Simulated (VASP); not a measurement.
# Dy in VASP: single point with PBE

Aim: the single point of Dy with PBE.

All numbers are computed with VASP 6.6.1; they aren't measurements. Logs are shortened: lines on timing, memory, paths and dates and some standing lists are left out, and cuts for length are marked.

**1. The cell of the first run**

The cell holds a cluster in a box, 1 atom: a = 8.450 Å, b = 8.450 Å, c = 8.450 Å, α = 90.00°, β = 90.00°, γ = 90.00°.

**2. Single point, PBE**

Contents of INCAR:

```
  PREC = Accurate
  ENCUT = 520
  EDIFF = 1E-6
  ISMEAR = -1
  SIGMA = 0.1
  LREAL = False
  LASPH = True
  NELM = 200
  ALGO = Normal
  ISIF = 2
  LWAVE = False
  LCHARG = True
  GGA = PE
  LELF = True
  LVHAR = True
  NBANDS = 16
  GGA_COMPAT = False
  LMAXMIX = 6
```

Contents of KPOINTS:

```
regular mesh
0
Gamma
  1 1 1
```

Contents of POSCAR:

```
Dy
1.0
    8.4500000000      0.0000000000      0.0000000000
    0.0000000000      8.4500000000      0.0000000000
    0.0000000000      0.0000000000      8.4500000000
Dy
1
Direct
    0.5100000000      0.5200000000      0.4900000000
```

Potentials or basis: VASP PAW PBE potentials, release 64 (Dy).

Started as:

```
cat potpaw_PBE.64/Dy/POTCAR > POTCAR
mpirun -np 1 vasp_gam > vasp.out
```

OUTCAR:

```text
PREC = Accurate
   ENCUT = 520
   EDIFF = 1E-6
   ISMEAR = -1
   LREAL = False
   LASPH = True
   NELM = 200
   ISIF = 2
   GGA = PE

 ion  position               nearest neighbor table
   1  0.510  0.520  0.490-

  LATTYP: Found a simple cubic cell.
 ALAT       =     8.4500000000

  Lattice vectors:

 A1 = (   8.4500000000,   0.0000000000,   0.0000000000)
 A2 = (   0.0000000000,   8.4500000000,   0.0000000000)
 A3 = (   0.0000000000,   0.0000000000,   8.4500000000)

Analysis of symmetry for initial positions (statically):
=====================================================================
 Subroutine PRICEL returns:
 Original cell was already a primitive cell.

 Routine SETGRP: Setting up the symmetry group for a
 simple cubic supercell.

 Subroutine GETGRP returns: Found 48 space group operations
 (whereof  2 operations were pure point group operations)
 out of a pool of 48 trial point group operations.

The static configuration has the point symmetry C_1h.
 The point group associated with its full space group is O_h .

Analysis of symmetry for dynamics (positions and initial velocities):
=====================================================================
 Subroutine PRICEL returns:
 Original cell was already a primitive cell.

 Routine SETGRP: Setting up the symmetry group for a
 simple cubic supercell.

 Subroutine GETGRP returns: Found 48 space group operations
 (whereof  2 operations were pure point group operations)
 out of a pool of 48 trial point group operations.

The dynamic configuration has the point symmetry C_1h.
 The point group associated with its full space group is O_h .

 Subroutine INISYM returns: Found 48 space group operations
 (whereof  2 operations are pure point group operations),
 and found     1 'primitive' translations

----------------------------------------------------------------------------------------

                                     Primitive cell

  volume of cell :     603.3511

  direct lattice vectors                    reciprocal lattice vectors
     8.450000000  0.000000000  0.000000000     0.118343195  0.000000000  0.000000000
     0.000000000  8.450000000  0.000000000     0.000000000  0.118343195  0.000000000
     0.000000000  0.000000000  8.450000000     0.000000000  0.000000000  0.118343195

  length of vectors
     8.450000000  8.450000000  8.450000000     0.118343195  0.118343195  0.118343195

  position of ions in fractional coordinates (direct lattice)
     0.510000000  0.520000000  0.490000000

  ion indices of the primitive-cell ions
   primitive index   ion index
                 1           1

----------------------------------------------------------------------------------------

 KPOINTS: regular mesh

Automatic generation of k-mesh.
 Grid dimensions read from file:
 generate k-points for:    1    1    1

 Generating k-lattice:

  Cartesian coordinates                     Fractional coordinates (reciprocal lattice)
     0.118343195  0.000000000  0.000000000     1.000000000  0.000000000  0.000000000
     0.000000000  0.118343195  0.000000000     0.000000000  1.000000000  0.000000000
     0.000000000  0.000000000  0.118343195     0.000000000  0.000000000  1.000000000

  Length of vectors
     0.118343195  0.118343195  0.118343195

  Shift w.r.t. Gamma in fractional coordinates (k-lattice)
     0.000000000  0.000000000  0.000000000

 Subroutine IBZKPT returns following result:
 ===========================================

 Found      1 irreducible k-points:

 Following reciprocal coordinates:
            Coordinates               Weight
  0.000000  0.000000  0.000000      1.000000
   k-points           NKPTS =      1   k-points in BZ     NKDIM =      1   number of bands    NBANDS=     16
   number of dos      NEDOS =    301   number of ions     NIONS =      1
   total plane-waves  NPLWV = 262144
   dimension x,y,z NGX =    64 NGY =   64 NGZ =   64
   dimension x,y,z NGXF=   128 NGYF=  128 NGZF=  128
   ions per type =               1
   NGX,Y,Z   is equivalent  to a cutoff of  12.59, 12.59, 12.59 a.u.
   NGXF,Y,Z  is equivalent  to a cutoff of  25.18, 25.18, 25.18 a.u.
 SYSTEM =  unknown system
   PREC   = accura    normal or accurate (medium, high low for compatibility)
   ISTART =      0    job   : 0-new  1-cont  2-samecut
   ICHARG =      2    charge: 1-file 2-atom 10-const
   ISPIN  =      1    spin polarized calculation?
   LNONCOLLINEAR =      F non collinear calculations
   LSORBIT =      F    spin-orbit coupling
   LASPH  =      T    aspherical Exc in radial PAW
   ENCUT  =  520.0 eV  38.22 Ry    6.18 a.u.  15.71 15.71 15.71*2*pi/ulx,y,z
   NELM   =    200;   NELMIN=  2; NELMDL= -5     # of ELM steps
   EDIFF  = 0.1E-05   stopping-criterion for ELM
   LREAL  =      F    real-space projection
   EDIFFG = 0.1E-04   stopping-criterion for IOM
   NSW    =      0    number of steps for IOM
   IBRION =     -1    ionic relax: 0-MD 1-quasi-New 2-CG
   NFREE  =      0    steps in history (QN), initial steepest desc. (CG)
   ISIF   =      2    stress and relaxation
   ISYM   =      2    0-nonsym 1-usesym 2-fastsym
   POTIM  = 0.5000    time-step for ionic-motion
   TEBEG  =    0.0;   TEEND  =   0.0 temperature during run
   PSTRESS=    0.0 pullay stress
   NELECT =      20.0000    total number of electrons
   NUPDOWN=      -1.0000    fix difference up-down
   EMIN   =  10.00;   EMAX   =-10.00  energy-range for DOS
   EFERMI =   0.00;   METHOD = LEGACY
   ISMEAR =    -1;   SIGMA  =   0.10  broadening in eV -4-tet -1-fermi 0-gaus
   EFERMI_NEDOS =   21; number of points for ismear=-14 and -15
   IALGO  =     38    algorithm
   IMIX   =      4    mixing-type and parameters
     AMIX     =   0.40;   BMIX     =  1.00
     AMIX_MAG =   1.60;   BMIX_MAG =  1.00
  volume/ion in A,a.u.               =     603.35      4071.61
  Fermi-wavevector in a.u.,A,eV,Ry     =   0.525890  0.993788  3.762829  0.276560
  Thomas-Fermi vector in A             =   1.546327
   LORBIT       =      0    0 simple, 1 ext, 2 COOP (PROOUT), +10 PAW based schemes
   GGA     = PE    functional components
   LHFCALC =     F    Hartree Fock is set to
   AEXX    =    0.0000 exact exchange contribution
   IVDW    =     0    specifies the selected vdW correction
   LEPSILON=     F    determine dielectric tensor
   LRPA    =     F    only Hartree local field effects (RPA)
 non-spin polarized calculation
  energy-cutoff  :      520.00
  volume of cell :      603.35
 maximum number of plane-waves:      8140
 NGX is ok and might be reduce to    64
   NGX = 31   NGY = 31   NGZ = 31

 number of electron      19.9999995 magnetization

 Free energy of the ion-electron system (eV)
  ---------------------------------------------------
  ext. energy  EPLUGINS =         0.00000000
  ---------------------------------------------------
  free energy    TOTEN  =        -2.56461954 eV

  energy without entropy =       -1.72653003  energy(sigma->0) =       -2.14557479

 E-fermi :  -2.6907     XC(G=0):  -2.1396

 val. band max:       -2.7822540798   @ k =   0.0000   0.0000   0.0000
 cond. band min:      -0.9991247062   @ k =   0.0000   0.0000   0.0000
 fundamental gap:      1.7831293736
 Fermi energy:        -2.6907218986

 k-point     1 :       0.0000    0.0000    0.0000
  band No.  band energies     occupation
      1     -48.7467      2.00000
      2     -25.1675      2.00000
      3     -25.1675      2.00000
      4     -25.1675      2.00000
      5      -3.4973      1.99937
      6      -2.7825      1.42916
[... 8 lines left out ...]
     15      -0.8232      0.00000
     16      -0.8232      0.00000

------------------------ aborting loop because EDIFF is reached ----------------------------------------

  FORCE on cell =-STRESS in cart. coord.  units (eV):
  Direction    XX          YY          ZZ          XY          YZ          ZX
  --------------------------------------------------------------------------------------
  -------------------------------------------------------------------------------------
  Total       -0.4502157     -0.4502157     -0.4502157      0.0000000     -0.0000000      0.0000000
  in kB       -1.1955318     -1.1955318     -1.1955318      0.0000000     -0.0000000      0.0000000
  external PRESSURE =      -1.1955318 kB  Pullay stress =       0.0000000 kB

 VOLUME and BASIS-vectors are now :
 -----------------------------------------------------------------------------
  energy-cutoff  :      520.00
  volume of cell :      603.35
      direct lattice vectors                 reciprocal lattice vectors
     8.450000000  0.000000000  0.000000000     0.118343195  0.000000000  0.000000000
     0.000000000  8.450000000  0.000000000     0.000000000  0.118343195  0.000000000
     0.000000000  0.000000000  8.450000000     0.000000000  0.000000000  0.118343195

 POSITION                                       TOTAL-FORCE (eV/Angst)
 -----------------------------------------------------------------------------------
      4.30950      4.39400      4.14050        -0.000000      0.000000      0.000000
 -----------------------------------------------------------------------------------
    total drift:                                0.000090     -0.000031     -0.000090

  FREE ENERGIE OF THE ION-ELECTRON SYSTEM (eV)
  ---------------------------------------------------
  free  energy   TOTEN  =        -2.5646195401 eV

  energy  without entropy=       -1.7265300310  energy(sigma->0) =       -2.14557479
```

Wall time 4 min (1 thread of Intel Xeon Platinum 8259CL at 2.50GHz (Skylake/Cascade Lake), shared host); peak memory 0.55 GiB.

What came out:

* Free energy: -2.5646 eV
* Gap between the frontier levels: zero (filled and empty bands touch)

Levels at points of the mesh, in eV from the Fermi level:
```csv
k point,band 10,band 11,band 12,band 13,band 14,band 15
"(0.00, 0.00, 0.00)",-0.09,-0.09,-0.09,1.69,1.69,1.87
```

Caveat: spin-orbit coupling is left out, which moves the levels of the heavy elements. Spin polarisation is off, so any magnetic state and its effect on volume and gap are missing.
